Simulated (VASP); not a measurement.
# The defect V_Al1 in a supercell of Al5AgS8 (F-43m), part 4 of 7

Wanted: what the defect V_Al1 costs in Al5AgS8 (F-43m) and how the lattice relaxes round it. The start is a computed cell from the Materials Project.

VASP 6.6.1, plane waves and PAW; the level of theory is named at each step.

So far. Step 2 (The host at zero pressure): The run ended after 4 ionic steps, 0.086 eV below its first step, once forces and stress met EDIFFG = -0.03.

### 4. The supercell without the defect

Level of this step: PBEsol; plane waves and PAW (Al, Ag, S) (VASP).

System of this step: Al5AgS8 (F-43m). The cell holds 56 atoms: 20 Al, 4 Ag and 32 S. Cell: a = 10.067 Å, b = 10.067 Å, c = 10.067 Å, α = 90.0°, β = 90.0°, γ = 90.0°. It derives from Al5AgS8 (Al5AgS8 (F-43m)).

The same cell, mesh and cutoff without the defect give the energy to subtract and, in a gapped host, the band edges to count from, so that most errors cancel.

Contents of INCAR:

```
SYSTEM = Al5AgS8
PREC = Normal
ENCUT = 300
EDIFF = 1E-05
NELM = 120
ISMEAR = 0
SIGMA = 0.05
LREAL = Auto
ALGO = Fast
GGA = PS
LORBIT = 11
LWAVE = .FALSE.
LCHARG = .FALSE.
NCORE = 4
```

Contents of POSCAR:

```
Al5AgS8
1.0
   10.0673453480      0.0000000000      0.0000000000
    0.0000000000      0.0000000000    -10.0673453480
    0.0000000000     10.0673453480      0.0000000000
Al Ag S
20 4 32
Direct
    0.6185261051      0.3814738949      0.1185261051
    0.1185261051      0.3814738949      0.6185261051
    0.1185261051      0.8814738949      0.1185261051
    0.6185261051      0.8814738949      0.6185261051
    0.8814738948      0.3814738949      0.3814738949
    0.3814738949      0.3814738949      0.8814738948
    0.3814738949      0.8814738949      0.3814738949
    0.8814738948      0.8814738949      0.8814738948
    0.8814738948      0.1185261051      0.1185261051
    0.3814738949      0.1185261051      0.6185261051
    0.3814738949      0.6185261052      0.1185261051
    0.8814738948      0.6185261052      0.6185261051
    0.6185261051      0.1185261051      0.3814738949
    0.1185261051      0.1185261051      0.8814738948
    0.1185261051      0.6185261052      0.3814738949
    0.6185261051      0.6185261052      0.8814738948
    0.0000000000      0.0000000000      0.5000000000
    0.5000000000      0.0000000000      0.0000000000
    0.5000000000      0.5000000000      0.5000000000
    0.0000000000      0.5000000000      0.0000000000
    0.2500000000      0.7500000000      0.7500000000
    0.7500000000      0.7500000000      0.2500000000
    0.7500000000      0.2500000000      0.7500000000
    0.2500000000      0.2500000000      0.2500000000
    0.3861298346      0.6138701654      0.8861298346
    0.8861298346      0.6138701654      0.3861298346
    0.8861298346      0.1138701654      0.8861298346
    0.3861298346      0.1138701654      0.3861298346
    0.1138701605      0.6138701654      0.6138701605
    0.6138701605      0.6138701654      0.1138701605
    0.6138701605      0.1138701654      0.6138701605
    0.1138701605      0.1138701654      0.1138701605
    0.1138701605      0.8861298396      0.8861298346
    0.6138701605      0.8861298396      0.3861298346
    0.6138701605      0.3861298395      0.8861298346
    0.1138701605      0.3861298395      0.3861298346
    0.3861298346      0.8861298396      0.6138701605
    0.8861298346      0.8861298396      0.1138701605
    0.8861298346      0.3861298395      0.6138701605
    0.3861298346      0.3861298395      0.1138701605
    0.8664006409      0.1335993591      0.3664006409
    0.3664006409      0.1335993591      0.8664006409
    0.3664006409      0.6335993591      0.3664006409
    0.8664006409      0.6335993591      0.8664006409
    0.1335993592      0.1335993591      0.6335993592
    0.6335993592      0.1335993591      0.1335993592
    0.6335993592      0.6335993591      0.6335993592
    0.1335993592      0.6335993591      0.1335993592
    0.1335993592      0.8664006408      0.3664006409
    0.6335993592      0.8664006408      0.8664006409
    0.6335993592      0.3664006408      0.3664006409
    0.1335993592      0.3664006408      0.8664006409
    0.8664006409      0.8664006408      0.6335993592
    0.3664006409      0.8664006408      0.1335993592
    0.3664006409      0.3664006408      0.6335993592
    0.8664006409      0.3664006408      0.1335993592
```

Contents of KPOINTS:

```
Automatic mesh
0
Gamma
1 1 1
0 0 0
```

The projector-augmented-wave data sets are Al, Ag and S (PBE family, release 64).

Command:

```
$ mpirun -np 4 vasp_gam
```

What it wrote:

```text
[banner, memory and clock lines left out]
running    4 mpi-ranks, on    1 nodes
 distrk:  each k-point on    4 cores,    1 groups
 distr:  one band on    4 cores,    1 groups

 POSCAR found type information on POSCAR AlAgS
 POSCAR found :  3 types and      56 ions
 [... a notice as in an earlier step ...]

 LDA part: xc-table for (Slater+PW92), standard interpolation
 POSCAR, INCAR and KPOINTS ok, starting setup
 FFT: planning ... GRIDC
 FFT: planning ... GRID_SOFT
 FFT: planning ... GRID
 WAVECAR not read
 entering main loop
       N       E                     dE             d eps       ncg     rms          rms(c)
DAV:   1     0.174610362917E+04    0.17461E+04   -0.10520E+05   354   0.993E+02
DAV:   2    -0.105908454375E+03   -0.18520E+04   -0.17731E+04   460   0.242E+02
DAV:   3    -0.295848630871E+03   -0.18994E+03   -0.18821E+03   412   0.797E+01
DAV:   4    -0.301395490514E+03   -0.55469E+01   -0.55222E+01   412   0.160E+01
DAV:   5    -0.301564158036E+03   -0.16867E+00   -0.16859E+00   436   0.261E+00    0.372E+01
RMM:   6    -0.290493738365E+03    0.11070E+02   -0.41678E+01   356   0.109E+01    0.281E+01
RMM:   7    -0.289505638358E+03    0.98810E+00   -0.14414E+01   386   0.668E+00    0.130E+01
RMM:   8    -0.289803252900E+03   -0.29761E+00   -0.41158E+00   398   0.324E+00    0.424E+00
RMM:   9    -0.289623250966E+03    0.18000E+00   -0.85514E-01   384   0.184E+00    0.199E+00
RMM:  10    -0.289621538014E+03    0.17130E-02   -0.12747E-01   402   0.781E-01    0.679E-01
RMM:  11    -0.289623565413E+03   -0.20274E-02   -0.31529E-02   423   0.326E-01    0.225E-01
RMM:  12    -0.289623867204E+03   -0.30179E-03   -0.49336E-03   407   0.161E-01    0.198E-01
RMM:  13    -0.289623891101E+03   -0.23897E-04   -0.14573E-03   425   0.738E-02    0.811E-02
RMM:  14    -0.289623946133E+03   -0.55031E-04   -0.35343E-04   405   0.372E-02    0.448E-02
RMM:  15    -0.289623922914E+03    0.23219E-04   -0.10309E-04   377   0.190E-02    0.268E-02
RMM:  16    -0.289623920487E+03    0.24267E-05   -0.71261E-05   347   0.126E-02
   1 F= -.28962392E+03 E0= -.28962392E+03  d E =-.583202E-13
```

The job ended after 36 s (4 MPI ranks of AMD EPYC 7R43, shared host; peak memory 0.56 GiB; 2.3 min of CPU time).

Parts of OUTCAR (step 4):

```text
  LATTYP: Found a simple cubic cell.
 ALAT       =    10.0673453480

The static configuration has the point symmetry T_d .

 Found      1 irreducible k-points:

   k-points           NKPTS =      1   k-points in BZ     NKDIM =      1   number of bands    NBANDS=    177

   dimension x,y,z NGX =    48 NGY =   48 NGZ =   48
   dimension x,y,z NGXF=    96 NGYF=   96 NGZF=   96

   ENCUT  =  300.0 eV  22.05 Ry    4.70 a.u.  14.22 14.22 14.22*2*pi/ulx,y,z

   NELECT =     296.0000    total number of electrons

 E-fermi :   5.7687

 k-point     1 :       0.0000    0.0000    0.0000
  band No.  band energies     occupation
    ...
    144       5.1215      2.00000
    145       5.1215      2.00000
    146       5.5041      2.00000
    147       5.5041      2.00000
    148       5.5041      2.00000
    149       7.0388      0.00000
    150       7.2954      0.00000
    151       7.2954      0.00000
    152       7.2954      0.00000
    153       8.3368      0.00000
    ...

  Total        1.3001480      1.3001480      1.3001480      0.0000000      0.0000000      0.0000000
  in kB        2.0415428      2.0415428      2.0415428      0.0000000      0.0000000      0.0000000
  external PRESSURE =       2.0415428 kB  Pullay stress =       0.0000000 kB

  energy-cutoff  :      300.00
  volume of cell :     1020.34
      direct lattice vectors                 reciprocal lattice vectors
    10.067345348  0.000000000  0.000000000     0.099331052  0.000000000  0.000000000
     0.000000000  0.000000000-10.067345348     0.000000000  0.000000000 -0.099331052
     0.000000000 10.067345348  0.000000000     0.000000000  0.099331052  0.000000000

 POSITION                                       TOTAL-FORCE (eV/Angst)
 -----------------------------------------------------------------------------------
      6.22692      1.19324     -3.84043         0.090575      0.090575      0.090575
      1.19324      6.22692     -3.84043         0.090575      0.090575      0.090575
      1.19324      1.19324     -8.87410         0.090575      0.090575      0.090575
      6.22692      6.22692     -8.87410         0.090575      0.090575      0.090575
      8.87410      3.84043     -3.84043        -0.090575     -0.090575      0.090575
      3.84043      8.87410     -3.84043        -0.090575     -0.090575      0.090575
      3.84043      3.84043     -8.87410        -0.090575     -0.090575      0.090575
      8.87410      8.87410     -8.87410        -0.090575     -0.090575      0.090575
      8.87410      1.19324     -1.19324        -0.090575      0.090575     -0.090575
      3.84043      6.22692     -1.19324        -0.090575      0.090575     -0.090575
      3.84043      1.19324     -6.22692        -0.090575      0.090575     -0.090575
      8.87410      6.22692     -6.22692        -0.090575      0.090575     -0.090575
      6.22692      3.84043     -1.19324         0.090575     -0.090575     -0.090575
      1.19324      8.87410     -1.19324         0.090575     -0.090575     -0.090575
      1.19324      3.84043     -6.22692         0.090575     -0.090575     -0.090575
      6.22692      8.87410     -6.22692         0.090575     -0.090575     -0.090575
      0.00000      5.03367      0.00000        -0.000000     -0.000000     -0.000000
      5.03367      0.00000      0.00000        -0.000000     -0.000000     -0.000000
      5.03367      5.03367     -5.03367        -0.000000     -0.000000     -0.000000
      0.00000      0.00000     -5.03367        -0.000000     -0.000000     -0.000000
      2.51684      7.55051     -7.55051        -0.000000     -0.000000     -0.000000
      7.55051      2.51684     -7.55051        -0.000000     -0.000000     -0.000000
      7.55051      7.55051     -2.51684        -0.000000     -0.000000     -0.000000
      2.51684      2.51684     -2.51684        -0.000000     -0.000000     -0.000000
      3.88730      8.92098     -6.18004         0.019605      0.019605      0.019605
      8.92098      3.88730     -6.18004         0.019605      0.019605      0.019605
      8.92098      8.92098     -1.14637         0.019605      0.019605      0.019605
      3.88730      3.88730     -1.14637         0.019605      0.019605      0.019605
      1.14637      6.18004     -6.18004        -0.019605     -0.019605      0.019605
      6.18004      1.14637     -6.18004        -0.019605     -0.019605      0.019605
      6.18004      6.18004     -1.14637        -0.019605     -0.019605      0.019605
      1.14637      1.14637     -1.14637        -0.019605     -0.019605      0.019605
      1.14637      8.92098     -8.92098        -0.019605      0.019605     -0.019605
      6.18004      3.88730     -8.92098        -0.019605      0.019605     -0.019605
      6.18004      8.92098     -3.88730        -0.019605      0.019605     -0.019605
      1.14637      3.88730     -3.88730        -0.019605      0.019605     -0.019605
      3.88730      6.18004     -8.92098         0.019605     -0.019605     -0.019605
      8.92098      1.14637     -8.92098         0.019605     -0.019605     -0.019605
[...]
-----------------------------------------------------------------------------------
    total drift:                                0.000216      0.000208      0.000203

  FREE ENERGIE OF THE ION-ELECTRON SYSTEM (eV)
  ---------------------------------------------------
  free  energy   TOTEN  =      -289.6239204871 eV

  energy  without entropy=     -289.6239204871  energy(sigma->0) =     -289.62392049

 total charge
# of ion       s       p       d       tot
------------------------------------------
    1        0.345   0.345   0.000   0.690
    2        0.345   0.345   0.000   0.690
    3        0.345   0.345   0.000   0.690
    4        0.345   0.345   0.000   0.690
    5        0.345   0.345   0.000   0.690
    6        0.345   0.345   0.000   0.690
    7        0.345   0.345   0.000   0.690
    8        0.345   0.345   0.000   0.690
    9        0.345   0.345   0.000   0.690
   10        0.345   0.345   0.000   0.690
   11        0.345   0.345   0.000   0.690
   12        0.345   0.345   0.000   0.690
   13        0.345   0.345   0.000   0.690
   14        0.345   0.345   0.000   0.690
   15        0.345   0.345   0.000   0.690
   16        0.345   0.345   0.000   0.690
   17        0.358   0.338   0.000   0.696
   18        0.358   0.338   0.000   0.696
   19        0.358   0.338   0.000   0.696
   20        0.358   0.338   0.000   0.696
   21        0.387   0.448   9.189  10.024
   22        0.387   0.448   9.189  10.024
   23        0.387   0.448   9.189  10.024
   24        0.387   0.448   9.189  10.024
   25        1.314   2.477   0.000   3.791
   26        1.314   2.477   0.000   3.791
   27        1.314   2.477   0.000   3.791
   28        1.314   2.477   0.000   3.791
   29        1.314   2.477   0.000   3.791
   30        1.314   2.477   0.000   3.791
   31        1.314   2.477   0.000   3.791
   32        1.314   2.477   0.000   3.791
   33        1.314   2.477   0.000   3.791
   34        1.314   2.477   0.000   3.791
   35        1.314   2.477   0.000   3.791
   36        1.314   2.477   0.000   3.791
   37        1.314   2.477   0.000   3.791
[...]
--------------------------------------------------
tot         50.502  87.445  36.757 174.705

[... 1 part as in an earlier step ...]

[... 3 further parts left out ...]
```

Numbers from this step:

* electronic cycles: 16
* electrons: 296
* free energy (TOTEN): -289.6239 eV
* Fermi energy: 5.769 eV
* gap on the k-mesh: 1.535 eV

Force (size) by element, in eV/Å:

```tsv
element	atoms	mean	spread (r.m.s.)	least	largest
Al	20	0.126	0.063	0.000	0.157
Ag	4	0.000	0.000	0.000	0.000
S	32	0.071	0.037	0.034	0.108
```

The atoms with the largest values:

```tsv
atom	x, y, z (Å)	force (eV/Å)
Al1	6.23, 1.19, -3.84	0.091, 0.091, 0.091
Al2	1.19, 6.23, -3.84	0.091, 0.091, 0.091
Al3	1.19, 1.19, -8.87	0.091, 0.091, 0.091
Al4	6.23, 6.23, -8.87	0.091, 0.091, 0.091
Al5	8.87, 3.84, -3.84	-0.091, -0.091, 0.091
Al6	3.84, 8.87, -3.84	-0.091, -0.091, 0.091
Al7	3.84, 3.84, -8.87	-0.091, -0.091, 0.091
Al8	8.87, 8.87, -8.87	-0.091, -0.091, 0.091
```

No direct gap is given, since this cell folds other wave vectors onto the zone centre.

At this mesh and cutoff the unrelaxed perfect cell keeps forces of up to 0.16 eV/Å, which the defect cells can relax away, so the formation energies come out somewhat too low.

The perfect cell has a gap of 1.53 eV on this mesh, with its valence-band top at 5.504 eV, and charged states follow.

### 5. Reference Al

This step: PBEsol; plane waves and PAW (Al) (VASP 6.6.1).

System of this step: Al. Symmetry: Fm-3m, No. 225, cubic system. The conventional cell has a = 4.050 Å, b = 4.050 Å, c = 4.050 Å, α = 90.00°, β = 90.00°, γ = 90.00°. Nearest to Al lie 12 Al at 2.86 Å.

The reference for Al is its crystal, relaxed at the cutoff of the large cell.

Contents of INCAR:

```
SYSTEM = Al
PREC = Normal
ENCUT = 300
EDIFF = 1E-05
NELM = 120
ISMEAR = 1
SIGMA = 0.1
LREAL = Auto
ALGO = Fast
GGA = PS
NBANDS = 7
LORBIT = 11
LWAVE = .FALSE.
LCHARG = .FALSE.
KPAR = 4
IBRION = 2
NSW = 25
ISIF = 3
EDIFFG = -0.02
POTIM = 0.4
```

Contents of POSCAR:

```
Al
1.0
    0.0000000000      2.0250000000      2.0250000000
    2.0250000000      0.0000000000      2.0250000000
    2.0250000000      2.0250000000      0.0000000000
Al
1
Direct
    0.0000000000      0.0000000000      0.0000000000
```

Contents of KPOINTS:

```
Automatic mesh
0
Gamma
11 11 11
0 0 0
```

PAW data sets: Al (PBE family, release 64).

Command:

```
$ mpirun -np 4 vasp_std
```

What it wrote:

```text
[banner, memory and clock lines left out]
running    4 mpi-ranks, on    1 nodes
 distrk:  each k-point on    1 cores,    4 groups
 distr:  one band on    1 cores,    1 groups

 POSCAR found type information on POSCAR Al
 POSCAR found :  1 types and       1 ions
|                                                                             |
|               ----> ADVICE to this user running VASP <----                  |
|                                                                             |
|     You have a (more or less) 'small supercell' and for smaller cells       |
|     it is recommended to use the reciprocal-space projection scheme!        |
|     The real-space optimization is not efficient for small cells and it     |
|     is also less accurate ...                                               |
|     Therefore, set LREAL=.FALSE. in the INCAR file.                         |
|                                                                             |

 [... a notice as in an earlier step ...]

 LDA part: xc-table for (Slater+PW92), standard interpolation
 POSCAR, INCAR and KPOINTS ok, starting setup
 FFT: planning ... GRIDC
 FFT: planning ... GRID_SOFT
 FFT: planning ... GRID
 WAVECAR not read
 entering main loop
       N       E                     dE             d eps       ncg     rms          rms(c)
DAV:   1    -0.339889723903E+01   -0.33989E+01   -0.62391E+02   924   0.136E+02
DAV:   2    -0.411874576712E+01   -0.71985E+00   -0.70505E+00  1134   0.155E+01
DAV:   3    -0.412181216849E+01   -0.30664E-02   -0.30592E-02  1064   0.990E-01
DAV:   4    -0.412181622146E+01   -0.40530E-05   -0.40528E-05  1134   0.289E-02
DAV:   5    -0.412181622349E+01   -0.20290E-08   -0.19908E-08  1113   0.503E-04    0.146E+00
RMM:   6    -0.410495784101E+01    0.16858E-01   -0.14659E-03   784   0.200E-01    0.842E-01
RMM:   7    -0.409351503655E+01    0.11443E-01   -0.43791E-03   784   0.335E-01    0.139E-01
RMM:   8    -0.409353033953E+01   -0.15303E-04   -0.25402E-04   784   0.103E-01    0.368E-02
RMM:   9    -0.409353385005E+01   -0.35105E-05   -0.31048E-05   778   0.379E-02
   1 F= -.40935339E+01 E0= -.40930863E+01  d E =-.409353E+01
 curvature:   0.00 expect dE= 0.000E+00 dE for cont linesearch  0.000E+00
 trial: gam= 0.00000 g(F)=  0.261E-67 g(S)=  0.618E-02 ort = 0.000E+00 (trialstep = 0.100E+01)
 search vector abs. value=  0.618E-02
 bond charge predicted
       N       E                     dE             d eps       ncg     rms          rms(c)
DAV:   1    -0.409689963766E+01   -0.33693E-02   -0.36172E-02   882   0.856E-01    0.146E-01
RMM:   2    -0.409672048975E+01    0.17915E-03   -0.15870E-04   784   0.945E-02    0.653E-02
RMM:   3    -0.409660255898E+01    0.11793E-03   -0.53668E-05   784   0.389E-02    0.212E-02
RMM:   4    -0.409660195379E+01    0.60519E-06   -0.14231E-05   594   0.227E-02
   2 F= -.40966020E+01 E0= -.40962081E+01  d E =-.306810E-02
 trial-energy change:   -0.003068  1 .order   -0.002999   -0.006182    0.000183
 step:   0.9730(harm=  0.9713)  dis= 0.00000  next Energy=    -4.096604 (dE=-0.307E-02)
 reached required accuracy - stopping structural energy minimisation
```

Elapsed: 3.4 s, on 4 MPI ranks; peak memory 0.29 GiB.

OUTCAR, selected parts (step 5):

```text
   k-points           NKPTS =     56   k-points in BZ     NKDIM =     56   number of bands    NBANDS=      7

   ENCUT  =  300.0 eV  22.05 Ry    4.70 a.u.   4.04  4.04  4.04*2*pi/ulx,y,z

   NELECT =       3.0000    total number of electrons

 E-fermi :   8.1729

 k-point     1 :       0.0000    0.0000    0.0000
  band No.  band energies     occupation
      1      -3.1069      2.00000
      2      20.9073      0.00000
      3      20.9074      0.00000
      4      20.9074      0.00000
      5      22.5222      0.00000
      6      22.5222      0.00000
    ...

  Total        0.0068343      0.0068343      0.0068343     -0.0000000     -0.0000000      0.0000000
  in kB        0.6772845      0.6772845      0.6772845     -0.0000000     -0.0000000      0.0000000
  external PRESSURE =       0.6772845 kB  Pullay stress =       0.0000000 kB

 POSITION                                       TOTAL-FORCE (eV/Angst)
 -----------------------------------------------------------------------------------
      2.00694      0.00000      2.00694         0.000000      0.000000      0.000000
 -----------------------------------------------------------------------------------
    total drift:                               -0.000000     -0.000000     -0.000000

  FREE ENERGIE OF THE ION-ELECTRON SYSTEM (eV)
  ---------------------------------------------------
  free  energy   TOTEN  =        -4.0966019538 eV

  energy  without entropy=       -4.0954203868  energy(sigma->0) =       -4.09620810

[... 1 part as in an earlier step ...]

[... 15 further parts left out ...]
```

This run has no spin polarisation. Its electron count is odd, so without a moment it is a metal by construction. The k-mesh is coarse for a metal. The run keeps the 48 symmetry operations of its start, so it cannot find a distortion of lower symmetry.

The steps of the relaxation:

```tsv
step	energy less that of the first step (eV)	largest force (eV/Å)	pressure (GPa)	volume (Å³)
1	0.0000	0.0000	-2.23	16.61
2	-0.0031	0.0000	0.07	16.17
```

```tsv
conventional cell, symmetrised	before	after	change
a (Å)	4.050	4.014	-0.9 %
b (Å)	4.050	4.014	-0.9 %
c (Å)	4.050	4.014	-0.9 %
volume (Å³/atom)	16.61	16.17	-2.7 %
```

Final coordinates:

```
Al
1.0
     0.00000    2.00694    2.00694
     2.00694    0.00000    2.00694
     2.00694    2.00694    0.00000
Al
1
Cartesian
  0.0000 0.0000 0.0000
```

This step gave:

```
electronic cycles                               : 13
electrons                                       : 3
free energy (TOTEN)                             : -4.097 eV
energy at zero smearing                         : -4.096 eV
Fermi energy                                    : 8.173 eV
labelled metallic, from the levels on this mesh : yes
```

The run ended after 2 ionic steps, 0.003 eV below its first step, once forces and stress met EDIFFG = -0.02.

Energy at zero smearing: -4.09621 eV.

[end of part 4 of 7]

[Lines on the potential files, build, host, timing and source positions are cut from VASP's logs without a mark.]

[Logs are printed without paths, hosts, clocks, repeated set-up lines and the standing remarks that a program may print on its own settings, such as how far it seeks lower states.]

[Hosts, paths, dates, database ids (printed as entryN), source tags and the programs' standing remarks are cut or masked in the printed files.]

[In band tables of VASP the shares of atoms and orbitals are scaled to a sum of 1 inside the atoms' spheres.]

[Runs that stopped without an error message from VASP are left out.]
